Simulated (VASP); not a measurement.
```
CELL_PARAMETERS angstrom
      3.98000     0.00000     0.00000
     -1.99000     3.44678     0.00000
      0.00000     0.00000     6.53000
ATOMIC_POSITIONS crystal
  Zn 0.33333 0.66667 0.00000
  Zn 0.66667 0.33333 0.50000
  Se 0.33333 0.66667 0.38500
  Se 0.66667 0.33333 0.88500
```

Method: PBEsol GGA, VASP's PBE PAW potentials (set 64) (plane waves; VASP 6.6.1). Settings: 300 eV cut-off, 8×8×4 Γ-centred mesh, Fermi-Dirac smearing of 0.14 eV, potentials Zn Se.

Q: Give the energies of bands 8 to 21 at the high-symmetry points, in eV from the valence-band maximum.

A: 
```tsv
band	Γ	M	K	A	L	H
8	-6.25	-6.32	-6.27	-6.52	-6.33	-6.31
9	-6.25	-6.22	-6.26	-6.22	-6.21	-6.26
10	-6.20	-6.18	-6.24	-6.22	-6.21	-6.26
11	-6.20	-6.11	-6.03	-6.22	-6.06	-5.97
12	-6.06	-6.08	-6.03	-6.22	-6.06	-5.97
13	-5.25	-5.09	-4.62	-3.05	-5.12	-5.00
14	-0.91	-4.46	-4.62	-3.05	-5.12	-5.00
15	-0.91	-3.24	-3.91	-0.50	-1.72	-3.21
16	-0.03	-2.30	-2.33	-0.50	-1.72	-3.21
17	-0.03	-1.66	-2.30	-0.50	-1.62	-1.29
18	0.00	-1.03	-2.30	-0.50	-1.62	-1.29
19	1.31	2.91	3.89	2.67	2.86	3.73
20	2.14	3.51	5.49	2.67	2.86	3.73
21	5.61	4.74	5.49	6.10	4.47	5.97
```

The gap is direct, 1.31 eV, from the valence maximum at Γ to the conduction minimum at Γ.

The structure comes from a measured ZnSe entry (P6_3mc) of the Crystallography Open Database, whose conditions weren't checked. The cell was not relaxed at this level.
